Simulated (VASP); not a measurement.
OSZICAR of a VASP run on LuIr2 (space group Fd-3m):

### OSZICAR
```
       N       E                     dE             d eps       ncg     rms          rms(c)
DAV:   1     0.293008467532E+03    0.29301E+03   -0.17716E+04  2016   0.141E+03
DAV:   2    -0.285724086233E+02   -0.32158E+03   -0.31297E+03  1736   0.666E+02
DAV:   3    -0.556316255463E+02   -0.27059E+02   -0.26372E+02  2008   0.125E+02
DAV:   4    -0.571829184720E+02   -0.15513E+01   -0.14999E+01  1912   0.228E+01
DAV:   5    -0.574223159476E+02   -0.23940E+00   -0.22465E+00  1776   0.543E+00    0.555E+01
DAV:   6    -0.552609850525E+02    0.21613E+01   -0.30018E+01  1944   0.410E+01    0.176E+01
DAV:   7    -0.543307887261E+02    0.93020E+00   -0.82433E+00  2000   0.242E+01    0.161E+01
DAV:   8    -0.540884588585E+02    0.24233E+00   -0.82186E-01  1920   0.698E+00    0.362E+00
DAV:   9    -0.540856139951E+02    0.28449E-02   -0.14011E-01  1960   0.278E+00    0.121E+00
DAV:  10    -0.540813430063E+02    0.42710E-02   -0.32084E-02  1728   0.134E+00    0.185E-01
DAV:  11    -0.540813269000E+02    0.16106E-04   -0.21133E-03  1928   0.431E-01    0.107E-01
DAV:  12    -0.540812958036E+02    0.31096E-04   -0.11579E-04  1848   0.111E-01    0.400E-02
DAV:  13    -0.540812916507E+02    0.41529E-05   -0.15214E-05  1376   0.398E-02    0.574E-03
DAV:  14    -0.540812928322E+02   -0.11815E-05   -0.13726E-05  1328   0.226E-02    0.469E-03
DAV:  15    -0.540812927110E+02    0.12124E-06   -0.31497E-07   816   0.124E-02
   1 F= -.54081293E+02 E0= -.53951679E+02  d E =-.259227E+00
       N       E                     dE             ncg
       N       E                     dE             ncg
       N       E                     dE             ncg
       N       E                     dE             ncg
```

**Question.** Which electronic solver shows in the log?

**Answer.** It is blocked Davidson (ALGO = Normal, or the opening steps of other solvers). The INCAR had ALGO = Normal.

**Question.** Can the final energy be trusted as converged?

**Answer.** As far as self-consistency goes, yes: the last energy change is below EDIFF = 1E-6, at step 15 of at most NELM = 100. Convergence with cutoff (300 eV here) and k-mesh (6×6×6) can't be judged from one run (PBEsol GGA, plane waves, VASP's PBE PAW potentials (set 64)).

The structure comes from a computed database's LuIr2 entry (Fd-3m); how it stands against other phases isn't given here. The cell was not relaxed at this level.
